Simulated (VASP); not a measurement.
# Ag2Pt in VASP: notebook

Ag2Pt is run at these levels: PBE; tasks: single point.

All numbers are computed with VASP 6.6.1; they aren't measurements. Logs are shortened: lines on timing, memory, paths and dates and some standing lists are left out, and cuts for length are marked.

## Step 1: The cell of the first run

The cell holds a slab with vacuum, 3 atoms: a = 2.772 Å, b = 2.772 Å, c = 15.526 Å, α = 90.00°, β = 90.00°, γ = 120.00°.

## Step 2: Single point, PBE

The input, INCAR:

```
ALGO = Normal
DIPOL = 0.5 0.5 0.500
EDIFF = 1E-7
ENCUT = 520
GGA = PE
IDIPOL = 3
ISIF = 2
ISMEAR = 0
LASPH = True
LCHARG = False
LDIPOL = True
LREAL = False
LWAVE = False
NBANDS = 23
NELM = 80
PREC = Accurate
SIGMA = 0.1
```

The input, KPOINTS:

```
k-points
0
Gamma
  9 9 1
```

The input, POSCAR:

```
Ag2Pt
1.0
    2.7718600000      0.0000000000      0.0000000000
   -1.3859300000      2.4005000000      0.0000000000
    0.0000000000      0.0000000000     15.5264300000
Ag Pt
2 1
Direct
    0.0000000000      0.0000000000      0.3542347700
    0.6666666700      0.3333333300      0.6457652300
    0.3333333300      0.6666666700      0.5000000000
```

Potentials or basis: VASP PAW PBE potentials, release 64 (Ag, Pt).

Run with:

```sh
cat potpaw_PBE.64/Ag/POTCAR potpaw_PBE.64/Pt/POTCAR > POTCAR
mpirun -np 1 vasp_std > vasp.out
```

OUTCAR:

```text
EDIFF = 1E-7
   ENCUT = 520
   GGA = PE
   ISIF = 2
   ISMEAR = 0
   LASPH = True
   LREAL = False
   NELM = 80
   PREC = Accurate

 ion  position               nearest neighbor table
   1  0.000  0.000  0.354-   3 2.77   3 2.77   3 2.77
   2  0.667  0.333  0.646-   3 2.77   3 2.77   3 2.77
   3  0.333  0.667  0.500-   2 2.77   1 2.77   2 2.77   1 2.77   1 2.77   2 2.77

  LATTYP: Found a hexagonal cell.
 ALAT       =     2.7718600000
 C/A-ratio  =     5.6014481251

  Lattice vectors:

 A1 = (   2.7718600000,   0.0000000000,   0.0000000000)
 A2 = (  -1.3859300000,   2.4005000000,   0.0000000000)
 A3 = (   0.0000000000,   0.0000000000,  15.5264300000)

Analysis of symmetry for initial positions (statically):
=====================================================================
 Subroutine PRICEL returns:
 Original cell was already a primitive cell.

 Routine SETGRP: Setting up the symmetry group for a
 hexagonal supercell.

 Subroutine GETGRP returns: Found 12 space group operations
 (whereof  6 operations were pure point group operations)
 out of a pool of 24 trial point group operations.

The static configuration has the point symmetry C_3v.
 The point group associated with its full space group is D_3d.

Analysis of symmetry for dynamics (positions and initial velocities):
=====================================================================
 Subroutine PRICEL returns:
 Original cell was already a primitive cell.

 Routine SETGRP: Setting up the symmetry group for a
 hexagonal supercell.

 Subroutine GETGRP returns: Found 12 space group operations
 (whereof  6 operations were pure point group operations)
 out of a pool of 24 trial point group operations.

The dynamic configuration has the point symmetry C_3v.
 The point group associated with its full space group is D_3d.

 Subroutine INISYM returns: Found 12 space group operations
 (whereof  6 operations are pure point group operations),
 and found     1 'primitive' translations

----------------------------------------------------------------------------------------

                                     Primitive cell

  volume of cell :     103.3105

  direct lattice vectors                    reciprocal lattice vectors
     2.771860000  0.000000000  0.000000000     0.360768581  0.208289940  0.000000000
    -1.385930000  2.400500000  0.000000000     0.000000000  0.416579879  0.000000000
     0.000000000  0.000000000 15.526430000     0.000000000  0.000000000  0.064406306

  length of vectors
     2.771860000  2.771858982 15.526430000     0.416579726  0.416579879  0.064406306

  position of ions in fractional coordinates (direct lattice)
     0.000000000  0.000000000  0.354234770
     0.666666670  0.333333330  0.645765230
     0.333333330  0.666666670  0.500000000

  ion indices of the primitive-cell ions
   primitive index   ion index
                 1           1
                 2           2
                 3           3

----------------------------------------------------------------------------------------

 KPOINTS: k-points

Automatic generation of k-mesh.
 Grid dimensions read from file:
 generate k-points for:    9    9    1

 Generating k-lattice:

  Cartesian coordinates                     Fractional coordinates (reciprocal lattice)
     0.040085398  0.023143327  0.000000000     0.111111111 -0.000000000  0.000000000
     0.000000000  0.046286653  0.000000000     0.000000000  0.111111111  0.000000000
     0.000000000  0.000000000  0.064406306     0.000000000  0.000000000  1.000000000

  Length of vectors
     0.046286636  0.046286653  0.064406306

  Shift w.r.t. Gamma in fractional coordinates (k-lattice)
     0.000000000  0.000000000  0.000000000

 Subroutine IBZKPT returns following result:
 ===========================================

 Found     12 irreducible k-points:

 Following reciprocal coordinates:
            Coordinates               Weight
  0.000000  0.000000  0.000000      1.000000
  0.111111  0.000000  0.000000      6.000000
  0.222222  0.000000  0.000000      6.000000
  0.333333 -0.000000  0.000000      6.000000
  0.444444  0.000000  0.000000      6.000000
  0.111111  0.111111  0.000000      6.000000
  0.222222  0.111111  0.000000     12.000000
  0.333333  0.111111  0.000000     12.000000
  0.444444  0.111111  0.000000      6.000000
  0.222222  0.222222  0.000000      6.000000
  0.333333  0.222222  0.000000     12.000000
  0.333333  0.333333  0.000000      2.000000
   k-points           NKPTS =     12   k-points in BZ     NKDIM =     12   number of bands    NBANDS=     23
   number of dos      NEDOS =    301   number of ions     NIONS =      3
   total plane-waves  NPLWV =  69120
   dimension x,y,z NGX =    24 NGY =   24 NGZ =  120
   dimension x,y,z NGXF=    48 NGYF=   48 NGZF=  240
   ions per type =               2   1
   NGX,Y,Z   is equivalent  to a cutoff of  14.39, 14.39, 12.85 a.u.
   NGXF,Y,Z  is equivalent  to a cutoff of  28.79, 28.79, 25.70 a.u.
 SYSTEM =  unknown system
   PREC   = accura    normal or accurate (medium, high low for compatibility)
   ISTART =      0    job   : 0-new  1-cont  2-samecut
   ICHARG =      2    charge: 1-file 2-atom 10-const
   ISPIN  =      1    spin polarized calculation?
   LNONCOLLINEAR =      F non collinear calculations
   LSORBIT =      F    spin-orbit coupling
   LASPH  =      T    aspherical Exc in radial PAW
   ENCUT  =  520.0 eV  38.22 Ry    6.18 a.u.   5.15  5.15 28.87*2*pi/ulx,y,z
   NELM   =     80;   NELMIN=  2; NELMDL= -5     # of ELM steps
   EDIFF  = 0.1E-06   stopping-criterion for ELM
   LREAL  =      F    real-space projection
   EDIFFG = 0.1E-05   stopping-criterion for IOM
   NSW    =      0    number of steps for IOM
   IBRION =     -1    ionic relax: 0-MD 1-quasi-New 2-CG
   NFREE  =      0    steps in history (QN), initial steepest desc. (CG)
   ISIF   =      2    stress and relaxation
   ISYM   =      2    0-nonsym 1-usesym 2-fastsym
   POTIM  = 0.5000    time-step for ionic-motion
   TEBEG  =    0.0;   TEEND  =   0.0 temperature during run
   PSTRESS=    0.0 pullay stress
   NELECT =      32.0000    total number of electrons
   NUPDOWN=      -1.0000    fix difference up-down
   EMIN   =  10.00;   EMAX   =-10.00  energy-range for DOS
   EFERMI =   0.00;   METHOD = LEGACY
   ISMEAR =     0;   SIGMA  =   0.10  broadening in eV -4-tet -1-fermi 0-gaus
   EFERMI_NEDOS =   21; number of points for ismear=-14 and -15
   IALGO  =     38    algorithm
   IMIX   =      4    mixing-type and parameters
     AMIX     =   0.40;   BMIX     =  1.00
     AMIX_MAG =   1.60;   BMIX_MAG =  1.00
  volume/ion in A,a.u.               =      34.44       232.39
  Fermi-wavevector in a.u.,A,eV,Ry     =   1.107669  2.093191 16.693401  1.226930
  Thomas-Fermi vector in A             =   2.244186
   LORBIT       =      0    0 simple, 1 ext, 2 COOP (PROOUT), +10 PAW based schemes
   GGA     = PE    functional components
   LHFCALC =     F    Hartree Fock is set to
   AEXX    =    0.0000 exact exchange contribution
   IVDW    =     0    specifies the selected vdW correction
   LEPSILON=     F    determine dielectric tensor
   LRPA    =     F    only Hartree local field effects (RPA)
 non-spin polarized calculation
 Gauss-broadening in eV      SIGMA  =   0.10
  energy-cutoff  :      520.00
  volume of cell :      103.31
 maximum number of plane-waves:      2800
 NGX is ok and might be reduce to    24
   NGX = 11   NGY = 11   NGZ = 57

 dipolmoment           0.000000      0.000000     -0.000000 electrons x Angstroem

 number of electron      32.0000005 magnetization

 dipolmoment           0.000000      0.000000      0.000000 electrons x Angstroem

 Free energy of the ion-electron system (eV)
  ---------------------------------------------------
  ext. energy  EPLUGINS =         0.00000000
  ---------------------------------------------------
  free energy    TOTEN  =       -10.77160633 eV

  energy without entropy =      -10.76480249  energy(sigma->0) =      -10.76820441

 E-fermi :   2.0113     XC(G=0):  -6.8684

 val. band max:        1.9655012594   @ k =   0.4444   0.0000   0.0000
 cond. band min:       2.0572928316   @ k =   0.1111   0.1111   0.0000
 fundamental gap:      0.0917915722
 Fermi energy:         2.0112954080

 k-point     1 :       0.0000    0.0000    0.0000
  band No.  band energies     occupation
      1      -6.7238      2.00000
      2      -4.6638      2.00000
      3      -4.6051      2.00000
      4      -2.6859      2.00000
      5      -2.6859      2.00000
      6      -2.6112      2.00000
[... 15 lines left out ...]
     22       8.6612      0.00000
     23      12.1790      0.00000

 k-point     2 :       0.1111    0.0000    0.0000
  band No.  band energies     occupation
      1      -6.3135      2.00000
      2      -4.3619      2.00000
      3      -4.2739      2.00000
      4      -2.8358      2.00000
      5      -2.7735      2.00000
      6      -2.4806      2.00000
[... 15 lines left out ...]
     22       8.8807      0.00000
     23      12.4772      0.00000

 k-point     3 :       0.2222    0.0000    0.0000
  band No.  band energies     occupation
      1      -5.3182      2.00000
      2      -3.9569      2.00000
      3      -3.7041      2.00000
      4      -3.1626      2.00000
      5      -2.8924      2.00000
      6      -2.5412      2.00000
[... 15 lines left out ...]
     22       9.5587      0.00000
     23      13.1083      0.00000

 k-point     4 :       0.3333   -0.0000    0.0000
  band No.  band energies     occupation
      1      -4.6386      2.00000
      2      -4.2074      2.00000
      3      -3.9084      2.00000
      4      -3.6749      2.00000
      5      -3.0724      2.00000
      6      -2.4571      2.00000
[... 15 lines left out ...]
     22      10.6547      0.00000
     23      10.8321      0.00000

 k-point     5 :       0.4444    0.0000    0.0000
  band No.  band energies     occupation
      1      -4.6118      2.00000
      2      -4.4428      2.00000
      3      -4.1725      2.00000
      4      -4.0316      2.00000
      5      -3.3038      2.00000
      6      -2.4543      2.00000
[... 15 lines left out ...]
     22      10.7095      0.00000
     23      11.0387      0.00000

 k-point     6 :       0.1111    0.1111    0.0000
  band No.  band energies     occupation
      1      -5.5838      2.00000
      2      -3.8742      2.00000
      3      -3.7519      2.00000
      4      -3.0908      2.00000
      5      -3.0088      2.00000
      6      -2.6713      2.00000
[... 15 lines left out ...]
     22       9.3299      0.00000
     23      12.9359      0.00000

 k-point     7 :       0.2222    0.1111    0.0000
  band No.  band energies     occupation
      1      -4.6217      2.00000
      2      -3.7923      2.00000
      3      -3.5113      2.00000
      4      -3.3359      2.00000
      5      -3.0589      2.00000
      6      -2.7726      2.00000
[... 15 lines left out ...]
     22      10.2825      0.00000
     23      12.6511      0.00000

 k-point     8 :       0.3333    0.1111    0.0000
  band No.  band energies     occupation
      1      -4.3385      2.00000
      2      -4.1368      2.00000
      3      -3.8593      2.00000
      4      -3.7456      2.00000
      5      -3.2138      2.00000
      6      -2.4277      2.00000
[... 15 lines left out ...]
     22      10.4735      0.00000
     23      11.6044      0.00000

 k-point     9 :       0.4444    0.1111    0.0000
  band No.  band energies     occupation
      1      -4.3808      2.00000
      2      -4.2603      2.00000
      3      -3.9735      2.00000
      4      -3.9372      2.00000
      5      -3.2995      2.00000
      6      -2.4420      2.00000
[... 15 lines left out ...]
     22      11.2365      0.00000
     23      12.0666      0.00000

 k-point    10 :       0.2222    0.2222    0.0000
  band No.  band energies     occupation
      1      -4.0389      2.00000
      2      -3.6667      2.00000
      3      -3.3932      2.00000
      4      -3.2892      2.00000
      5      -3.1660      2.00000
      6      -2.7933      2.00000
[... 15 lines left out ...]
     22      11.3495      0.00000
     23      11.5831      0.00000

 k-point    11 :       0.3333    0.2222    0.0000
  band No.  band energies     occupation
      1      -3.9375      2.00000
      2      -3.7584      2.00000
      3      -3.4589      2.00000
      4      -3.3635      2.00000
      5      -3.2011      2.00000
      6      -2.6131      2.00000
[... 15 lines left out ...]
     22      10.4737      0.00000
     23      11.6503      0.00000

 k-point    12 :       0.3333    0.3333    0.0000
  band No.  band energies     occupation
      1      -3.6768      2.00000
      2      -3.4734      2.00000
      3      -3.4734      2.00000
      4      -2.8316      2.00000
      5      -2.8316      2.00000
      6      -2.7858      2.00000
[... 15 lines left out ...]
     22      10.5356      0.00000
     23      10.5356      0.00000

------------------------ aborting loop because EDIFF is reached ----------------------------------------

 vacuum level on the upper side and lower side of the slab       (xc-potential included)        -0.430        -0.430

  FORCE on cell =-STRESS in cart. coord.  units (eV):
  Direction    XX          YY          ZZ          XY          YZ          ZX
  --------------------------------------------------------------------------------------
  -------------------------------------------------------------------------------------
  Total        2.8658980      2.8658952      4.0754538      0.0000000      0.0000000      0.0000000
  in kB       44.4453874     44.4453439     63.2036193      0.0000000      0.0000000      0.0000000
  external PRESSURE =      50.6981169 kB  Pullay stress =       0.0000000 kB

 VOLUME and BASIS-vectors are now :
 -----------------------------------------------------------------------------
  energy-cutoff  :      520.00
  volume of cell :      103.31
      direct lattice vectors                 reciprocal lattice vectors
     2.771860000  0.000000000  0.000000000     0.360768581  0.208289940  0.000000000
    -1.385930000  2.400500000  0.000000000     0.000000000  0.416579879  0.000000000
     0.000000000  0.000000000 15.526430000     0.000000000  0.000000000  0.064406306

 POSITION                                       TOTAL-FORCE (eV/Angst)
 -----------------------------------------------------------------------------------
      0.00000      0.00000      5.50000         0.000000      0.000000     -0.907133
      1.38593      0.80017     10.02643        -0.000000     -0.000000      0.907133
     -0.00000      1.60033      7.76321         0.000000     -0.000000     -0.000000
 -----------------------------------------------------------------------------------
    total drift:                               -0.000000      0.000000      0.000001

  FREE ENERGIE OF THE ION-ELECTRON SYSTEM (eV)
  ---------------------------------------------------
  free  energy   TOTEN  =       -10.7716063280 eV

  energy  without entropy=      -10.7648024898  energy(sigma->0) =      -10.76820441

 vacuum level on the upper side and lower side of the slab         6.175         6.175
```

Wall time 18 s (1 thread of Intel Xeon 6975P-C (Granite Rapids), shared host); peak memory 0.25 GiB.

What came out:

| Property | Result |
| --- | --- |
| Free energy | -10.7716 eV |
| Largest force | 0.907 eV/Å |
| Band gap on the k mesh | zero (bands 16 and 17 overlap by 5.27 eV) |

Forces on the atoms (eV/Å):
```
Ag   0.000  0.000 -0.907
Ag   0.000  0.000  0.907
Pt   0.000  0.000  0.000
```

Caveat: spin-orbit coupling is left out, which moves the levels of the heavy elements.

## Step 3: Single point, PBE

This run uses another cell than the first one.

The input, INCAR:

```
SYSTEM = Ag2Pt
PREC = Accurate
ENCUT = 520
EDIFF = 1E-6
ISMEAR = 0
SIGMA = 0.1
LREAL = .False.
LASPH = .True.
NELM = 60
ALGO = Normal
ISIF = 2
LWAVE = .False.
LCHARG = .False.
LDIPOL = .True.
IDIPOL = 3
DIPOL = 0.5 0.5 0.236
GGA = PE
NBANDS = 23
```

The input, KPOINTS:

```
Automatic mesh
0
Gamma
  9 9 1
  0 0 0
```

The input, POSCAR:

```
Ag2Pt
1.0
    2.7990586517      0.0000000000      0.0000000000
   -1.3995293259      2.4240558991      0.0000000000
    0.0000000000      0.0000000000     32.8528545601
Ag Pt
2 1
Direct
    0.0000000000      0.0000000000      0.1624876321
    0.6666666667      0.3333333333      0.3101175710
    0.3333333333      0.6666666667      0.2363026015
```

Potentials or basis: VASP PAW PBE potentials, release 64 (Ag, Pt).

Run with:

```sh
cat potpaw_PBE.64/Ag/POTCAR potpaw_PBE.64/Pt/POTCAR > POTCAR
mpirun -np 1 vasp_std > vasp.out
```

Run time: 42 s. Hardware: 1 thread of Intel Xeon 6975P-C (Granite Rapids), shared host; peak memory 0.4 GiB.

Results (log left out):

```
Free energy            : -10.9305 eV
Largest force          : 0.006 eV/Å
Band gap on the k mesh : zero (bands 16 and 17 overlap by 5.16 eV)
```

Forces on the atoms (eV/Å):
```
Ag   0.000  0.000  0.006
Ag   0.000  0.000 -0.006
Pt   0.000  0.000  0.000
```

Levels at points of the mesh, in eV from the Fermi level:
```csv
k point,band 13,band 14,band 15,band 16,band 17,band 18,band 19,band 20
"(0.00, 0.00, 0.00)",-3.18,-2.67,-2.67,-1.30,-0.66,-0.66,0.26,4.27
```

Caveat: spin-orbit coupling is left out, which moves the levels of the heavy elements.

The gap in the log of VASP goes by the Fermi energy; the results here count the filled bands.